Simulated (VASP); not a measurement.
Calculation: LDA (Ceperley-Alder, Perdew-Zunger), VASP's LDA PAW potentials (set 64) (plane waves; VASP).

Input for VASP

**INCAR**
```
! general
SYSTEM  = Ag2O
PREC    = Accurate
ENCUT   = 520   ! plane-wave cut-off (eV)
LREAL   = .FALSE.   ! projection in real space or not
LASPH   = .TRUE.

! electronic loop
EDIFF   = 1E-8   ! SCF stop (eV)
NELM    = 100   ! most electronic steps
ALGO    = Normal   ! blocked Davidson
LMAXMIX = 4   ! l cut-off of mixed one-centre charges

! smearing
ISMEAR  = 0
SIGMA   = 0.05

! ions
IBRION  = 1   ! quasi-Newton
NSW     = 30
ISIF    = 2   ! forces and stress, cell fixed
EDIFFG  = -0.001   ! ionic stop

! output
LWAVE   = .FALSE.
LCHARG  = .FALSE.
```

### KPOINTS
```
K-points
0
G
5 5 5
```

**POSCAR**
```
Ag2O
1
    4.6397837844     0.0000000000     0.0000000000
    0.0000000000     4.6397837844     0.0000000000
    0.0000000000     0.0000000000     4.6397837844
Ag O
4 2
Direct
  0.7500000000   0.2500000000   0.7500000000
  0.2500000000   0.7500000000   0.7500000000
  0.7500000000   0.7500000000   0.2500000000
  0.2500000000   0.2500000000   0.2500000000
  0.0000000000   0.0000000000   0.0000000000
  0.5000000000   0.5000000000   0.5000000000
```

POTCAR, in this order: Ag O (LDA.64 set). Program: vasp_std.

What VASP printed:

### OSZICAR
```
       N       E                     dE             d eps       ncg     rms          rms(c)
DAV:   1     0.394835069931E+03    0.39484E+03   -0.29134E+04   660   0.166E+03
DAV:   2    -0.827769673697E+01   -0.40311E+03   -0.39254E+03   725   0.372E+02
DAV:   3    -0.303841320191E+02   -0.22106E+02   -0.21921E+02   751   0.871E+01
DAV:   4    -0.306513915088E+02   -0.26726E+00   -0.26692E+00   743   0.102E+01
DAV:   5    -0.306539039243E+02   -0.25124E-02   -0.25112E-02   731   0.968E-01    0.245E+01
DAV:   6    -0.269885616969E+02    0.36653E+01   -0.23419E+01   818   0.374E+01    0.143E+01
DAV:   7    -0.267228702827E+02    0.26569E+00   -0.21734E+00   717   0.125E+01    0.102E+01
DAV:   8    -0.267946455734E+02   -0.71775E-01   -0.13523E+00   709   0.618E+00    0.402E+00
DAV:   9    -0.266830590472E+02    0.11159E+00   -0.32890E-01   858   0.365E+00    0.107E+00
DAV:  10    -0.266801834242E+02    0.28756E-02   -0.40967E-02   669   0.114E+00    0.181E-01
DAV:  11    -0.266802105155E+02   -0.27091E-04   -0.48616E-04   755   0.136E-01    0.149E-01
DAV:  12    -0.266801983686E+02    0.12147E-04   -0.68522E-05   708   0.635E-02    0.665E-02
DAV:  13    -0.266801668604E+02    0.31508E-04   -0.12523E-04   955   0.839E-02    0.123E-02
DAV:  14    -0.266801677877E+02   -0.92736E-06   -0.10608E-05   671   0.213E-02    0.108E-02
DAV:  15    -0.266801675863E+02    0.20145E-06   -0.79163E-07   717   0.512E-03    0.329E-03
DAV:  16    -0.266801675838E+02    0.25111E-08   -0.14384E-08   456   0.114E-03
   1 F= -.26680168E+02 E0= -.26680059E+02  d E =-.266802E+02
```

File OUTCAR:
```
------------------------ aborting loop because EDIFF is reached ----------------------------------------
  FORCE on cell =-STRESS in cart. coord.  units (eV):
  Direction    XX          YY          ZZ          XY          YZ          ZX
  --------------------------------------------------------------------------------------
  Total       -0.0367113     -0.0367113     -0.0367113      0.0000000     -0.0000000      0.0000000
  in kB       -0.5888668     -0.5888668     -0.5888668      0.0000000     -0.0000000      0.0000000
  external PRESSURE =      -0.5888668 kB  Pullay stress =       0.0000000 kB
  volume of cell :       99.88
      direct lattice vectors                 reciprocal lattice vectors
     4.639783784  0.000000000  0.000000000     0.215527285  0.000000000  0.000000000
     0.000000000  4.639783784  0.000000000     0.000000000  0.215527285  0.000000000
     0.000000000  0.000000000  4.639783784     0.000000000  0.000000000  0.215527285
  FREE ENERGIE OF THE ION-ELECTRON SYSTEM (eV)
  ---------------------------------------------------
  free  energy   TOTEN  =       -26.6801675838 eV

  energy  without entropy=      -26.6799508426  energy(sigma->0) =      -26.68005921

 reached required accuracy - stopping structural energy minimisation
```
(Selected blocks of OUTCAR.)

The compound is Ag2O in the cuprite structure. It was relaxed first, which changed the volume by -6 %. The start is the result of an earlier pass.
